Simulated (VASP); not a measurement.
Output of a VASP run:

### OSZICAR
```
       N       E                     dE             d eps       ncg     rms          rms(c)
DAV:   1     0.302385823052E+01    0.30239E+01   -0.40136E+03  1560   0.901E+02
DAV:   2    -0.237251169518E+02   -0.26749E+02   -0.26057E+02  2216   0.130E+02
DAV:   3    -0.240328733795E+02   -0.30776E+00   -0.30745E+00  1888   0.171E+01
DAV:   4    -0.240336656638E+02   -0.79228E-03   -0.79197E-03  2568   0.805E-01
DAV:   5    -0.240336666539E+02   -0.99009E-06   -0.98986E-06  1968   0.158E-02    0.618E+00
DAV:   6    -0.215849748943E+02    0.24487E+01   -0.32813E+00  1760   0.131E+01    0.320E+00
DAV:   7    -0.214080215297E+02    0.17695E+00   -0.65648E-01  2176   0.594E+00    0.984E-01
DAV:   8    -0.214019574420E+02    0.60641E-02   -0.21533E-01  1808   0.496E+00    0.564E-01
DAV:   9    -0.214822898698E+02   -0.80332E-01   -0.54370E-02  1648   0.237E+00    0.232E-01
DAV:  10    -0.214847630959E+02   -0.24732E-02   -0.12950E-02  1824   0.130E+00    0.143E-01
DAV:  11    -0.214828089911E+02    0.19541E-02   -0.22682E-03  1680   0.604E-01    0.435E-02
DAV:  12    -0.214827757466E+02    0.33244E-04   -0.46506E-04  1864   0.278E-01    0.899E-03
DAV:  13    -0.214826625298E+02    0.11322E-03   -0.61760E-05  1880   0.106E-01    0.411E-03
DAV:  14    -0.214826691201E+02   -0.65903E-05   -0.55057E-06  2032   0.290E-02    0.181E-03
DAV:  15    -0.214826670545E+02    0.20656E-05   -0.12603E-06  1720   0.152E-02    0.127E-03
DAV:  16    -0.214826677871E+02   -0.73267E-06   -0.19100E-07  1664   0.643E-03    0.602E-04
DAV:  17    -0.214826675549E+02    0.23224E-06   -0.26265E-08   968   0.196E-03    0.195E-04
DAV:  18    -0.214826677595E+02   -0.20456E-06   -0.17903E-08   904   0.135E-03    0.905E-05
DAV:  19    -0.214826676950E+02    0.64463E-07   -0.26708E-09   848   0.624E-04
   1 F= -.21482668E+02 E0= -.21482774E+02  d E =-.214827E+02
```

### OUTCAR
```
------------------------ aborting loop because EDIFF is reached ----------------------------------------
  FORCE on cell =-STRESS in cart. coord.  units (eV):
  Direction    XX          YY          ZZ          XY          YZ          ZX
  --------------------------------------------------------------------------------------
  Total        0.0037898      0.0037898     -0.0323599      0.0000000     -0.0000000     -0.0000000
  in kB        0.2405177      0.2405176     -2.0536824      0.0000000     -0.0000000     -0.0000000
  external PRESSURE =      -0.5242157 kB  Pullay stress =       0.0000000 kB
  volume of cell :       25.25
      direct lattice vectors                 reciprocal lattice vectors
     1.494257398 -2.588129277  0.000000000     0.334614371 -0.193189731  0.000000000
     1.494257398  2.588129277  0.000000000     0.334614371  0.193189731  0.000000000
     0.000000000  0.000000000  3.263945675     0.000000000  0.000000000  0.306377648
 POSITION                                       TOTAL-FORCE (eV/Angst)
 -----------------------------------------------------------------------------------
      0.00000      0.00000      0.00000        -0.000000      0.000000      0.000000
      1.49426      0.86271      1.63197         0.000000      0.000000      0.000000
      1.49426     -0.86271      1.63197        -0.000000     -0.000000      0.000000
 -----------------------------------------------------------------------------------
    total drift:                                0.000000     -0.000000      0.000000
  FREE ENERGIE OF THE ION-ELECTRON SYSTEM (eV)
  ---------------------------------------------------
  free  energy   TOTEN  =       -21.4826676950 eV

  energy  without entropy=      -21.4829869258  energy(sigma->0) =      -21.48277411

 reached required accuracy - stopping structural energy minimisation
```
(Selected blocks of OUTCAR.)

POSCAR:
```
AlB2
1
    1.4942573979    -2.5881292773     0.0000000000
    1.4942573979     2.5881292773     0.0000000000
    0.0000000000     0.0000000000     3.2639456746
Al B
1 2
Direct
  1.0000000000   1.0000000000   1.0000000000
  0.3333330000   0.6666670000   0.5000000000
  0.6666670000   0.3333330000   0.5000000000
```

Q: Write an INCAR and KPOINTS that could have produced this output.

A: This is not unique; one that fits is the input of the run itself, r2SCAN+rVV10, plane waves, VASP's PBE PAW potentials (set 64).

### INCAR
```
EDIFF = 1E-7
LWAVE = .FALSE.
LMIXTAU = .TRUE.
IBRION = 2   ! conjugate gradients
EDIFFG = -0.01   ! ionic stop
SIGMA = 0.1   ! width (eV)
LREAL = .FALSE.   ! projection in real space or not
LCHARG = .FALSE.
ISIF = 4
PREC = Accurate
METAGGA = R2SCAN
LASPH = .TRUE.
BPARAM = 11.95
ALGO = Normal
NSW = 30   ! most ionic steps
SYSTEM = AlB2
CPARAM = 0.0093
ENCUT = 520
NELM = 100
LUSE_VDW = .TRUE.
ISMEAR = 1   ! Methfessel-Paxton
```

### KPOINTS
```
Automatic mesh
0
Gamma
12 12 9
0 0 0
```

POTCAR, in this order: Al B (PBE.64 set). Program: vasp_std.

The compound is AlB2 in the AlB2 type structure. It was relaxed first. The electron count is odd and the run is not spin-polarised, which forces a metal.
